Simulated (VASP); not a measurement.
All values below come from LDA (Ceperley-Alder, Perdew-Zunger), VASP's LDA PAW potentials (set 64) (plane waves; VASP).

Input for VASP

**POSCAR**
```
CuI
1
    0.0000000000     2.8110175589     2.8110175589
    2.8110175589    -0.0000000000     2.8110175589
    2.8110175589     2.8110175589     0.0000000000
Cu I
1 1
Direct
  0.0000000000   0.0000000000   0.0000000000
  0.2500000000   0.2500000000   0.2500000000
```

INCAR:
```
SYSTEM = CuI
PREC = Accurate
ENCUT = 500
EDIFF = 1E-6
NELM = 100
ALGO = Normal
LREAL = .FALSE.
LASPH = .TRUE.
ISMEAR = 0
SIGMA = 0.05
LMAXMIX = 4
LWAVE = .FALSE.
LCHARG = .FALSE.
IBRION = 2
ISIF = 3
NSW = 40
EDIFFG = -0.02
PSTRESS = 200
```

**KPOINTS**
```
Automatic mesh
0
Gamma
8 8 8
0 0 0
```

POTCAR, in this order: Cu I (LDA.64 set). Program: vasp_std.

The run wrote:

File OSZICAR:
```
       N       E                     dE             d eps       ncg     rms          rms(c)
DAV:   1     0.106870110594E+03    0.10687E+03   -0.79844E+03   754   0.153E+03
DAV:   2     0.494569580708E+00   -0.10638E+03   -0.10032E+03   769   0.277E+02
DAV:   3    -0.703128981542E+01   -0.75259E+01   -0.74363E+01  1037   0.844E+01
DAV:   4    -0.726726566310E+01   -0.23598E+00   -0.23583E+00   934   0.132E+01
DAV:   5    -0.727531294120E+01   -0.80473E-02   -0.80471E-02  1115   0.258E+00    0.770E+00
DAV:   6    -0.712576016382E+01    0.14955E+00   -0.62533E+00   759   0.824E+01    0.491E+00
DAV:   7    -0.684242323484E+01    0.28334E+00   -0.14477E+00   884   0.490E+01    0.257E+00
DAV:   8    -0.683726524193E+01    0.51580E-02   -0.87029E-02  1130   0.553E+00    0.616E-01
DAV:   9    -0.683054156511E+01    0.67237E-02   -0.25503E-02   913   0.574E+00    0.248E-01
DAV:  10    -0.683065365284E+01   -0.11209E-03   -0.12331E-03   839   0.312E-01    0.178E-01
DAV:  11    -0.683052152946E+01    0.13212E-03   -0.91117E-04  1026   0.115E+00    0.427E-02
DAV:  12    -0.683051852908E+01    0.30004E-05   -0.11975E-04  1120   0.198E-01    0.413E-02
DAV:  13    -0.683051865718E+01   -0.12810E-06   -0.16102E-06   628   0.191E-02
   1 F= -.12850266E+01 E0= -.12850266E+01  d E =-.128503E+01
       N       E                     dE             d eps       ncg     rms          rms(c)
DAV:   1    -0.203148188821E+02   -0.13484E+02   -0.16520E+02   839   0.340E+02    0.397E+01
DAV:   2    -0.233198717910E+02   -0.30051E+01   -0.29665E+02   754   0.585E+02    0.201E+01
DAV:   3    -0.690217464060E+01    0.16418E+02   -0.58755E+01   904   0.228E+02    0.744E+00
DAV:   4    -0.574039314400E+01    0.11618E+01   -0.13169E+01   982   0.147E+02    0.573E+00
DAV:   5    -0.594537387905E+01   -0.20498E+00   -0.67201E+00   885   0.895E+01    0.580E+00
DAV:   6    -0.572581456943E+01    0.21956E+00   -0.49708E-01  1037   0.258E+01    0.397E+00
DAV:   7    -0.563637631914E+01    0.89438E-01   -0.21217E-01   965   0.177E+01    0.158E+00
DAV:   8    -0.562570873606E+01    0.10668E-01   -0.13941E-01   958   0.131E+01    0.460E-01
DAV:   9    -0.562555536838E+01    0.15337E-03   -0.13248E-02  1160   0.166E+00    0.665E-01
DAV:  10    -0.562553337398E+01    0.21994E-04   -0.12310E-04   904   0.996E-02    0.642E-01
DAV:  11    -0.562542065041E+01    0.11272E-03   -0.82698E-05   918   0.815E-02    0.381E-01
DAV:  12    -0.562435181883E+01    0.10688E-02   -0.25725E-03  1108   0.196E+00    0.499E-01
DAV:  13    -0.562434150816E+01    0.10311E-04   -0.43321E-04   844   0.167E-01    0.366E-01
DAV:  14    -0.562423891754E+01    0.10259E-03   -0.16842E-04   953   0.445E-01    0.859E-02
DAV:  15    -0.562423138934E+01    0.75282E-05   -0.60442E-05  1110   0.287E-01    0.687E-02
DAV:  16    -0.562422921605E+01    0.21733E-05   -0.43496E-06  1059   0.347E-02    0.473E-02
DAV:  17    -0.562422742344E+01    0.17926E-05   -0.52247E-06  1007   0.487E-02    0.230E-03
DAV:  18    -0.562422744854E+01   -0.25099E-07   -0.37126E-07   392   0.113E-02
   2 F= -.10991911E+01 E0= -.10991911E+01  d E =0.185836E+00
       N       E                     dE             d eps       ncg     rms          rms(c)
DAV:   1    -0.100787133462E+02   -0.44545E+01   -0.70580E+01   769   0.263E+02    0.135E+01
DAV:   2    -0.715954558135E+01    0.29192E+01   -0.19997E+01   909   0.190E+02    0.300E+00
DAV:   3    -0.669503950843E+01    0.46451E+00   -0.29265E+00   829   0.618E+01    0.312E+00
DAV:   4    -0.653635283944E+01    0.15869E+00   -0.68103E-01  1067   0.222E+01    0.102E+00
DAV:   5    -0.653086781758E+01    0.54850E-02   -0.25433E-02  1139   0.373E+00    0.718E-01
DAV:   6    -0.652736845495E+01    0.34994E-02   -0.94927E-04  1174   0.108E+00    0.446E-01
DAV:   7    -0.652624831579E+01    0.11201E-02   -0.24753E-03   914   0.729E-01    0.554E-02
DAV:   8    -0.652625180920E+01   -0.34934E-05   -0.60774E-05  1135   0.812E-02    0.150E-02
DAV:   9    -0.652624966918E+01    0.21400E-05   -0.13317E-05   924   0.131E-01    0.103E-02
DAV:  10    -0.652624982892E+01   -0.15973E-06   -0.72023E-07   422   0.327E-02
   3 F= -.14021651E+01 E0= -.14021651E+01  d E =-.117138E+00
       N       E                     dE             d eps       ncg     rms          rms(c)
DAV:   1    -0.651533153062E+01    0.10918E-01   -0.26720E-02   789   0.472E+00    0.323E-01
DAV:   2    -0.651437456148E+01    0.95697E-03   -0.16084E-02   824   0.487E+00    0.141E-01
DAV:   3    -0.651372109713E+01    0.65346E-03   -0.33222E-03   809   0.234E+00    0.561E-02
DAV:   4    -0.651366125654E+01    0.59841E-04   -0.18167E-04   882   0.140E-01    0.182E-02
DAV:   5    -0.651365782499E+01    0.34315E-05   -0.87311E-06  1068   0.989E-02    0.130E-02
DAV:   6    -0.651365635439E+01    0.14706E-05   -0.11950E-06   392   0.194E-02    0.317E-03
DAV:   7    -0.651365630616E+01    0.48230E-07   -0.85412E-07   377   0.195E-02
   4 F= -.14022733E+01 E0= -.14022733E+01  d E =-.117247E+00
```

File OUTCAR:
```
------------------------ aborting loop because EDIFF is reached ----------------------------------------
  FORCE on cell =-STRESS in cart. coord.  units (eV):
  Direction    XX          YY          ZZ          XY          YZ          ZX
  --------------------------------------------------------------------------------------
  Total        5.1156217      5.1156217      5.1156217     -0.0000000      0.0000000     -0.0000000
  in kB      200.1658552    200.1658552    200.1658552     -0.0000000      0.0000000     -0.0000000
  external PRESSURE =       0.1658552 kB  Pullay stress =     200.0000000 kB
  volume of cell :       40.95
      direct lattice vectors                 reciprocal lattice vectors
    -0.000000000  2.735665566  2.735665566    -0.182770879  0.182770879  0.182770879
     2.735665566  0.000000000  2.735665566     0.182770879 -0.182770879  0.182770879
     2.735665566  2.735665566  0.000000000     0.182770879  0.182770879 -0.182770879
  FREE ENERGIE OF THE ION-ELECTRON SYSTEM (eV)
  ---------------------------------------------------
  free  energy   TOTEN  =        -6.5136563062 eV

  energy  without entropy=       -6.5136563062  energy(sigma->0) =       -6.51365631
  enthalpy is  TOTEN    =        -1.4022733459 eV   P V=        5.1113829602

 reached required accuracy - stopping structural energy minimisation
```
(Selected blocks of OUTCAR.)

### CONTCAR
```
CuI
   1.00000000000000
    -0.0000000000000000    2.7356655659727487    2.7356655659727487
     2.7356655659727487    0.0000000000000000    2.7356655659727487
     2.7356655659727487    2.7356655659727487    0.0000000000000000
  Cu              I
     1     1
Direct
     1.0000000000000000    1.0000000000000000    0.0000000000000000
     0.2500000000000000    0.2500000000000000    0.2500000000000000
```

Energy and stress use the plane-wave basis of the starting cell.

The compound is CuI in the zinc blende structure. This run relaxes it under an external pressure of 20 GPa. Real CuI has turned into denser phases well below this pressure, so the compressed zinc blende cell is hypothetical. Symmetry was kept, so distortions that lower it aren't found.
